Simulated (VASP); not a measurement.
# CuS (P-6m2) in VASP: a series of runs

Runs on CuS. Level: PBEsol+U. Tasks: single point.

Everything below comes from runs of VASP 6.6.1. Logs are shortened: lines on timing, memory, paths and dates and some standing lists are left out, and cuts for length are marked.

### 1 The cell of the first run

It takes space group P-6m2 (No. 187, hexagonal). Conventional cell: a = 3.436 Å, b = 3.436 Å, c = 3.353 Å, α = 90.00°, β = 90.00°, γ = 120.00°. Cu (site symmetry -6m2) has 6 S at 2.60 Å and 8 Cu at 3.35 to 3.44 Å within 3.5 Å. Within 3.5 Å of S (site symmetry -6m2) lie 6 Cu at 2.60 Å and 8 S at 3.35 to 3.44 Å.

### 2 Single point, PBEsol+U, collinear spin, zero start

File INCAR:

```
SYSTEM = CuS
PREC = Accurate ; ENCUT = 520
EDIFF = 1E-6 ; ISMEAR = 0
SIGMA = 0.05 ; LREAL = .False.
LASPH = .True. ; NELM = 150
ALGO = Normal ; ISIF = 2
LWAVE = .False. ; LCHARG = .True.
ISPIN = 2 ; MAGMOM = 0 0 0 0
LORBIT = 11 ; NUPDOWN = 0.0
LMAXMIX = 4 ; LDAU = .True.
LDAUTYPE = 2 ; LDAUL = 2 -1
LDAUU = 7 0 ; LDAUJ = 0 0
LDAUPRINT = 1 ; GGA = PS
LELF = .True. ; LVHAR = .True.
NBANDS = 29
```

File KPOINTS:

```
regular mesh
0
Gamma
  6 6 3
  0 0 0
```

File POSCAR:

```
CuS
1.0
    3.4355487200      0.0000000000      0.0000000000
   -1.7177743600      2.9752724700      0.0000000000
    0.0000000000      0.0000000000      6.7058506800
Cu S
2 2
Direct
    0.0000000000      0.0000000000      0.0000000000
    0.0000000000      0.0000000000      0.5000000000
    0.6666666667      0.3333333333      0.2500000000
    0.6666666667      0.3333333333      0.7500000000
```

Potentials or basis: VASP PAW PBE potentials, release 64 (Cu, S).

On the command line:

```sh
$ cat potpaw_PBE.64/Cu/POTCAR potpaw_PBE.64/S/POTCAR > POTCAR
$ mpirun -np 1 vasp_std > vasp.out
```

OUTCAR:

```text
SYSTEM = CuS
   PREC = Accurate
   ENCUT = 520
   EDIFF = 1E-6
   ISMEAR = 0
   LREAL = .False.
   LASPH = .True.
   NELM = 150
   ISIF = 2
   ISPIN = 2
   LORBIT = 11
   NUPDOWN = 0.0
   GGA = PS

 ion  position               nearest neighbor table
   1  0.000  0.000  0.000-   3 2.60   4 2.60   3 2.60   4 2.60   3 2.60   4 2.60
   2  0.000  0.000  0.500-   3 2.60   4 2.60   3 2.60   4 2.60   3 2.60   4 2.60
   3  0.667  0.333  0.250-   1 2.60   2 2.60   1 2.60   2 2.60   1 2.60   2 2.60
   4  0.667  0.333  0.750-   1 2.60   2 2.60   1 2.60   2 2.60   1 2.60   2 2.60

  LATTYP: Found a hexagonal cell.
 ALAT       =     3.4355487200
 C/A-ratio  =     1.9519009121

  Lattice vectors:

 A1 = (   3.4355487200,   0.0000000000,   0.0000000000)
 A2 = (  -1.7177743600,   2.9752724700,   0.0000000000)
 A3 = (   0.0000000000,   0.0000000000,   6.7058506800)

Analysis of symmetry for initial positions (statically):
=====================================================================
 Subroutine PRICEL returns following result:

  LATTYP: Found a hexagonal cell.
 ALAT       =     3.4355487200
 C/A-ratio  =     0.9759504560
[... 12 lines left out ...]
 Subroutine GETGRP returns: Found 12 space group operations
 (whereof 12 operations were pure point group operations)
 out of a pool of 24 trial point group operations.

The static configuration has the point symmetry D_3h.

Analysis of symmetry for dynamics (positions and initial velocities):
=====================================================================
 Subroutine PRICEL returns following result:

  LATTYP: Found a hexagonal cell.
 ALAT       =     3.4355487200
 C/A-ratio  =     0.9759504560
[... 12 lines left out ...]
 Subroutine GETGRP returns: Found 12 space group operations
 (whereof 12 operations were pure point group operations)
 out of a pool of 24 trial point group operations.

The dynamic configuration has the point symmetry D_3h.

Analysis of structural, dynamic, and magnetic symmetry:
=====================================================================
 Subroutine PRICEL returns following result:

  LATTYP: Found a hexagonal cell.
 ALAT       =     3.4355487200
 C/A-ratio  =     0.9759504560
[... 12 lines left out ...]
 Subroutine GETGRP returns: Found 12 space group operations
 (whereof 12 operations were pure point group operations)
 out of a pool of 24 trial point group operations.

The overall configuration has the point symmetry D_3h.

 Subroutine INISYM returns: Found 12 space group operations
[... 194 lines left out ...]
  o =  0.9604  v =  0.0000  0.0000  1.0000 -0.0000  0.0000  0.0000  0.0000  0.0000  0.0000  0.0000      0.0000  0.0000  0.0000  0.0000  0.0000  0.0000  0.0000  0.0000  0.0000  0.0000
  o =  0.9604  v =  0.0000  0.0000  0.0000  0.0000  0.0000  0.0000  0.0000  1.0000 -0.0000  0.0000      0.0000  0.0000  0.0000  0.0000  0.0000  0.0000  0.0000  0.0000  0.0000  0.0000

 number of electron      33.9999982 magnetization      -0.0000000

 Free energy of the ion-electron system (eV)
  ---------------------------------------------------
  ext. energy  EPLUGINS =         0.00000000
  ---------------------------------------------------
  free energy    TOTEN  =       -12.23456678 eV

  energy without entropy =      -12.22761376  energy(sigma->0) =      -12.23109027

 E-fermi :   4.2915     XC(G=0): -10.6920

 val. band max:        4.2702443911   @ k =   0.3333   0.1667   0.0000
 cond. band min:       4.3036729846   @ k =   0.1667   0.1667   0.0000
 fundamental gap:      0.0334285936
 Fermi energy:         4.2914909282

 spin component 1

 k-point     1 :       0.0000    0.0000    0.0000
  band No.  band energies     occupation
      1      -9.1114      1.00000
      2      -8.1126      1.00000
      3      -1.7463      1.00000
      4       0.6509      1.00000
      5       0.6998      1.00000
      6       0.6998      1.00000
[... 437 lines left out ...]
     28      16.5228      0.00000
     29      18.4382      0.00000
 Fermi energy:         4.2914891049

 spin component 2

 k-point     1 :       0.0000    0.0000    0.0000
  band No.  band energies     occupation
      1      -9.1114      1.00000
      2      -8.1126      1.00000
      3      -1.7463      1.00000
      4       0.6509      1.00000
      5       0.6998      1.00000
      6       0.6998      1.00000
[... 437 lines left out ...]
     28      16.5228      0.00000
     29      18.4382      0.00000

------------------------ aborting loop because EDIFF is reached ----------------------------------------

  FORCE on cell =-STRESS in cart. coord.  units (eV):
  Direction    XX          YY          ZZ          XY          YZ          ZX
  --------------------------------------------------------------------------------------
  -------------------------------------------------------------------------------------
  Total       -4.7761347     -4.7761347     -7.3322100      0.0000000     -0.0000000      0.0000000
  in kB     -111.6375792   -111.6375794   -171.3833962      0.0000000     -0.0000000      0.0000000
  external PRESSURE =    -131.5528516 kB  Pullay stress =       0.0000000 kB

 VOLUME and BASIS-vectors are now :
 -----------------------------------------------------------------------------
  energy-cutoff  :      520.00
  volume of cell :       68.55
      direct lattice vectors                 reciprocal lattice vectors
     3.435548720  0.000000000  0.000000000     0.291074318  0.168051836  0.000000000
    -1.717774360  2.975272470  0.000000000     0.000000000  0.336103671  0.000000000
     0.000000000  0.000000000  6.705850680     0.000000000  0.000000000  0.149123511

 POSITION                                       TOTAL-FORCE (eV/Angst)
 -----------------------------------------------------------------------------------
      0.00000      0.00000      0.00000         0.000000      0.000000     -0.000000
      0.00000      0.00000      3.35293         0.000000      0.000000      0.000000
      1.71777      0.99176      1.67646        -0.000000     -0.000000      0.000000
      1.71777      0.99176      5.02939        -0.000000     -0.000000      0.000000
 -----------------------------------------------------------------------------------
    total drift:                                0.000000     -0.000000      0.000000

  FREE ENERGIE OF THE ION-ELECTRON SYSTEM (eV)
  ---------------------------------------------------
  free  energy   TOTEN  =       -12.2345667807 eV

  energy  without entropy=      -12.2276137562  energy(sigma->0) =      -12.23109027

 total charge

# of ion       s       p       d       tot
------------------------------------------
    1        0.266   0.214   9.447   9.926
    2        0.266   0.214   9.447   9.926
    3        1.372   2.176   0.000   3.549
    4        1.372   2.176   0.000   3.549
--------------------------------------------------
tot          3.276   4.781  18.894  26.950

 magnetization (x)

# of ion       s       p       d       tot
------------------------------------------
    1        0.000   0.000   0.000   0.000
    2        0.000   0.000   0.000   0.000
    3        0.000   0.000   0.000   0.000
    4        0.000   0.000   0.000   0.000
--------------------------------------------------
tot          0.000   0.000   0.000   0.000
```

OSZICAR:

```text
N       E                     dE             d eps       ncg     rms          rms(c)
DAV:   1     0.276689984650E+03    0.27669E+03   -0.14970E+04  1653   0.155E+03
DAV:   2     0.240031601823E+02   -0.25269E+03   -0.23550E+03  1634   0.329E+02
DAV:   3    -0.109182460606E+02   -0.34921E+02   -0.33047E+02  1888   0.125E+02
DAV:   4    -0.125618814294E+02   -0.16436E+01   -0.16264E+01  2088   0.266E+01
DAV:   5    -0.126157114349E+02   -0.53830E-01   -0.53812E-01  2059   0.485E+00    0.923E+00
DAV:   6    -0.125427204525E+02    0.72991E-01   -0.35048E+00  2055   0.545E+01    0.637E+00
DAV:   7    -0.122350844030E+02    0.30764E+00   -0.13800E+00  2046   0.321E+01    0.341E+00
DAV:   8    -0.122378998949E+02   -0.28155E-02   -0.55078E-02  2014   0.158E+00    0.451E-01
DAV:   9    -0.122342194941E+02    0.36804E-02   -0.94543E-03  2156   0.279E+00    0.108E-01
DAV:  10    -0.122345469409E+02   -0.32745E-03   -0.23492E-03  1872   0.291E-01    0.496E-02
DAV:  11    -0.122345789850E+02   -0.32044E-04   -0.76189E-05  2598   0.868E-02    0.378E-02
DAV:  12    -0.122345736160E+02    0.53690E-05   -0.39900E-06  1897   0.206E-02    0.321E-02
DAV:  13    -0.122345669026E+02    0.67134E-05   -0.93486E-06  2341   0.450E-02    0.840E-03
DAV:  14    -0.122345667807E+02    0.12193E-06   -0.47927E-06  1916   0.449E-02
   1 F= -.12234567E+02 E0= -.12231090E+02  d E =-.695302E-02  mag=    -0.0000
```

Wall time 32 s (1 thread of Intel Xeon 6975P-C (Granite Rapids), shared host); peak memory 0.23 GiB.

Results:

```
Free energy                                           : -12.2346 eV
Pressure                                              : -13.2 GPa
Net moment                                            : 0.00 μB per cell
Valence electrons inside the program's atomic spheres : Cu 9.93; S 3.55
```

Eigenvalues of the final occupation matrices:
```tsv
site	spin	trace	eigenvalues
site 1 d	1	4.73	0.93 0.93 0.95 0.95 0.96
site 1 d	2	4.73	0.93 0.93 0.95 0.95 0.96
site 2 d	1	4.73	0.93 0.93 0.95 0.95 0.96
site 2 d	2	4.73	0.93 0.93 0.95 0.95 0.96
```

Caveat: the cell stands under tension; the PAW data sets were made with another functional, which shifts forces and pressure a little; the total moment is fixed, so each spin has its own Fermi level.

### 3 Single point, PBEsol+U, collinear spin

File INCAR:

```
SYSTEM = CuS
  ALGO = Normal
  EDIFF = 1E-7
  ENCUT = 520
  GGA = PS
  ISIF = 2
  ISMEAR = 0
  ISPIN = 2
  LASPH = .True.
  LCHARG = .True.
  LDAU = .True.
  LDAUJ = 0 0
  LDAUL = 2 -1
  LDAUPRINT = 1
  LDAUTYPE = 2
  LDAUU = 7 0
  LELF = .True.
  LMAXMIX = 4
  LORBIT = 11
  LREAL = .False.
  LVHAR = .True.
  LWAVE = .False.
  MAGMOM = 0.5 0.5 0 0
  NBANDS = 29
  NELM = 150
  NUPDOWN = 1.0
  PREC = Accurate
  SIGMA = 0.05
```

File KPOINTS:

```
k-points
0
Gamma
  6 6 3
  0 0 0
```

POSCAR is that of step 2.

Potentials or basis: VASP PAW PBE potentials, release 64 (Cu, S).

On the command line:

```sh
$ cat potpaw_PBE.64/Cu/POTCAR potpaw_PBE.64/S/POTCAR > POTCAR
$ mpirun -np 1 vasp_std > vasp.out
```

Run time: 36 s. Hardware: 1 thread of Intel Xeon 6975P-C (Granite Rapids), shared host; peak memory 0.22 GiB.

Results (log left out):

```yaml
Free_energy: -12.1571 eV
Pressure: -12.7 GPa
Net_moment: 1.00 μB per cell
Site_moments: Cu +0.12; S +0.26 μB
Valence_electrons_inside_the_program's_atomic_spheres: Cu 9.92; S 3.56
```

Stress tensor (GPa, compression positive):
```
-10.20   0.00   0.00
  0.00 -10.20   0.00
  0.00   0.00 -17.61
```

Eigenvalues of the final occupation matrices:
| site | spin | trace | eigenvalues |
| --- | --- | --- | --- |
| site 1 d | 1 | 4.79 | 0.96 0.96 0.96 0.96 0.96 |
| site 1 d | 2 | 4.67 | 0.90 0.90 0.95 0.95 0.96 |
| site 2 d | 1 | 4.79 | 0.96 0.96 0.96 0.96 0.96 |
| site 2 d | 2 | 4.67 | 0.90 0.90 0.95 0.95 0.96 |

Caveat: the cell stands under tension; the PAW data sets were made with another functional, which shifts forces and pressure a little; the total moment is fixed, so each spin has its own Fermi level.
